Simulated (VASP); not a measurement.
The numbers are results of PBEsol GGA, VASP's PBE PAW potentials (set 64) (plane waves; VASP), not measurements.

A VASP calculation is set up with these files.

**INCAR**
```
SYSTEM = Mg2Sn
PREC = Accurate; ENCUT = 520; LREAL = .FALSE.
LASPH = .TRUE.
EDIFF = 1E-7; NELM = 100; ALGO = Normal
LMAXMIX = 4
ISMEAR = 1; SIGMA = 0.1
GGA = PS
ISIF = 2
LWAVE = .FALSE.; LCHARG = .FALSE.
```

**POSCAR**
```
Mg2Sn
1
    0.0000000000     3.3017766891     3.3017766891
    3.3017766891     0.0000000000     3.3017766891
    3.3017766891     3.3017766891     0.0000000000
Mg Sn
2 1
Direct
  0.2500000000   0.2500000000   0.2500000000
  0.7500000000   0.7500000000   0.7500000000
  0.0000000000   0.0000000000   0.0000000000
```

File KPOINTS:
```
Automatic
0
gamma
9 9 9
0 0 0
```

POTCAR, in this order: Mg Sn_d (PBE.64 set). Program: vasp_std.

Output of the run:

File OSZICAR:
```
       N       E                     dE             d eps       ncg     rms          rms(c)
DAV:   1     0.892717802096E+02    0.89272E+02   -0.86347E+03   910   0.147E+03
DAV:   2    -0.149714794509E+01   -0.90769E+02   -0.89200E+02   920   0.313E+02
DAV:   3    -0.844582261215E+01   -0.69487E+01   -0.67613E+01  1145   0.833E+01
DAV:   4    -0.861828861189E+01   -0.17247E+00   -0.17242E+00  1059   0.144E+01
DAV:   5    -0.862500720069E+01   -0.67186E-02   -0.67185E-02  1304   0.267E+00    0.349E+00
DAV:   6    -0.837050882954E+01    0.25450E+00   -0.24271E-01  1070   0.220E+00    0.194E+00
DAV:   7    -0.828916670817E+01    0.81342E-01   -0.22689E-01  1080   0.344E+00    0.418E-01
DAV:   8    -0.828904606581E+01    0.12064E-03   -0.12513E-02  1085   0.144E+00    0.160E-01
DAV:   9    -0.828903091222E+01    0.15154E-04   -0.77830E-04  1140   0.390E-01    0.300E-02
DAV:  10    -0.828901804581E+01    0.12866E-04   -0.10259E-04  1052   0.605E-02    0.116E-02
DAV:  11    -0.828901889774E+01   -0.85193E-06   -0.78725E-06  1105   0.301E-02    0.487E-03
DAV:  12    -0.828901888314E+01    0.14601E-07   -0.31402E-07  1117   0.645E-03
   1 F= -.82890189E+01 E0= -.82891402E+01  d E =0.363963E-03
```

### OUTCAR
```
------------------------ aborting loop because EDIFF is reached ----------------------------------------
  FORCE on cell =-STRESS in cart. coord.  units (eV):
  Direction    XX          YY          ZZ          XY          YZ          ZX
  --------------------------------------------------------------------------------------
  Total        1.3955660      1.3955660      1.3955660     -0.0000000      0.0000000     -0.0000000
  in kB       31.0590281     31.0590281     31.0590281     -0.0000000      0.0000000     -0.0000000
  external PRESSURE =      31.0590281 kB  Pullay stress =       0.0000000 kB
  volume of cell :       71.99
      direct lattice vectors                 reciprocal lattice vectors
     0.000000000  3.301776689  3.301776689    -0.151433621  0.151433621  0.151433621
     3.301776689  0.000000000  3.301776689     0.151433621 -0.151433621  0.151433621
     3.301776689  3.301776689  0.000000000     0.151433621  0.151433621 -0.151433621
  FREE ENERGIE OF THE ION-ELECTRON SYSTEM (eV)
  ---------------------------------------------------
  free  energy   TOTEN  =        -8.2890188831 eV

  energy  without entropy=       -8.2893828460  energy(sigma->0) =       -8.28914020
```
(Selected blocks of OUTCAR.)

The compound is Mg2Sn in the antifluorite structure. This cell is one point of a volume scan, at 0.94 of the reference volume.
